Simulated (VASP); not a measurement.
Output of a VASP run:

### OSZICAR
```
       N       E                     dE             d eps       ncg     rms          rms(c)
DAV:   1     0.212020486615E+03    0.21202E+03   -0.11488E+04  3128   0.170E+03
DAV:   2    -0.115063151797E+02   -0.22353E+03   -0.21497E+03  3630   0.583E+02
DAV:   3    -0.252710540815E+02   -0.13765E+02   -0.12963E+02  4543   0.122E+02
DAV:   4    -0.260082010415E+02   -0.73715E+00   -0.72390E+00  4499   0.262E+01
DAV:   5    -0.260412510686E+02   -0.33050E-01   -0.33044E-01  4848   0.458E+00    0.148E+01
DAV:   6    -0.227012139916E+02    0.33400E+01   -0.14577E+01  5094   0.413E+01    0.520E+00
DAV:   7    -0.226037437018E+02    0.97470E-01   -0.54878E-01  4531   0.895E+00    0.349E+00
DAV:   8    -0.225909130382E+02    0.12831E-01   -0.14729E-01  4420   0.390E+00    0.980E-01
DAV:   9    -0.225870703384E+02    0.38427E-02   -0.33882E-02  3568   0.162E+00    0.486E-01
DAV:  10    -0.225869535095E+02    0.11683E-03   -0.33568E-03  5308   0.735E-01    0.158E-01
DAV:  11    -0.225868848439E+02    0.68666E-04   -0.41900E-04  3914   0.214E-01    0.330E-02
DAV:  12    -0.225868819326E+02    0.29113E-05   -0.22138E-05  4230   0.606E-02    0.893E-03
DAV:  13    -0.225868815237E+02    0.40896E-06   -0.16039E-06  2813   0.146E-02
   1 F= -.17352431E+02 E0= -.17352443E+02  d E =-.173524E+02
```

File OUTCAR:
```
------------------------ aborting loop because EDIFF is reached ----------------------------------------
  FORCE on cell =-STRESS in cart. coord.  units (eV):
  Direction    XX          YY          ZZ          XY          YZ          ZX
  --------------------------------------------------------------------------------------
  Total        5.2209325      5.2209325      5.2209325      0.0000000      0.0000000     -0.0000000
  in kB      448.8378762    448.8378762    448.8378762      0.0000000      0.0000000     -0.0000000
  external PRESSURE =      -1.1621238 kB  Pullay stress =     450.0000000 kB
  volume of cell :       18.64
      direct lattice vectors                 reciprocal lattice vectors
     0.000000000  2.104326161  2.104326161    -0.237605752  0.237605752  0.237605752
     2.104326161  0.000000000  2.104326161     0.237605752 -0.237605752  0.237605752
     2.104326161  2.104326161  0.000000000     0.237605752  0.237605752 -0.237605752
  FREE ENERGIE OF THE ION-ELECTRON SYSTEM (eV)
  ---------------------------------------------------
  free  energy   TOTEN  =       -22.5868815237 eV

  energy  without entropy=      -22.5869171456  energy(sigma->0) =      -22.58689340
  enthalpy is  TOTEN    =       -17.3524311110 eV   P V=        5.2344504126

 reached required accuracy - stopping structural energy minimisation
```
(Selected blocks of OUTCAR.)

File POSCAR:
```
NbN
1
    0.0000000000     2.1043261607     2.1043261607
    2.1043261607    -0.0000000000     2.1043261607
    2.1043261607     2.1043261607    -0.0000000000
Nb N
1 1
Direct
  0.0000000000   1.0000000000   1.0000000000
  0.5000000000   0.5000000000   0.5000000000
```

Q: Write an INCAR and KPOINTS that could have produced this output.

A: This is not unique; one that fits is the input of the run itself, LDA (Ceperley-Alder, Perdew-Zunger), plane waves, VASP's LDA PAW potentials (set 64).

### KPOINTS
```
Automatic mesh
0
Gamma
15 15 15
```

### INCAR
```
ENCUT=620   ! plane-wave cut-off (eV)
ISIF=3
SIGMA=0.1   ! width (eV)
IBRION=2   ! conjugate gradients
EDIFF=1E-6   ! SCF stop (eV)
LREAL=.False.
LCHARG=.False.
LASPH=.True.
LMAXMIX=4
NELM=100   ! most electronic steps
SYSTEM=NbN
LWAVE=.False.
PREC=Accurate
EDIFFG=-0.02   ! ionic stop
NSW=40   ! most ionic steps
ALGO=Normal
PSTRESS=450
ISMEAR=1   ! Methfessel-Paxton
```

POTCAR, in this order: Nb_sv N (LDA.64 set). Program: vasp_std.

The compound is NbN in the rock salt structure, the cubic δ form, which competes with hexagonal ones. It was relaxed first under an external pressure of 45 GPa. VASP warned that the highest band is occupied, so more bands are needed.
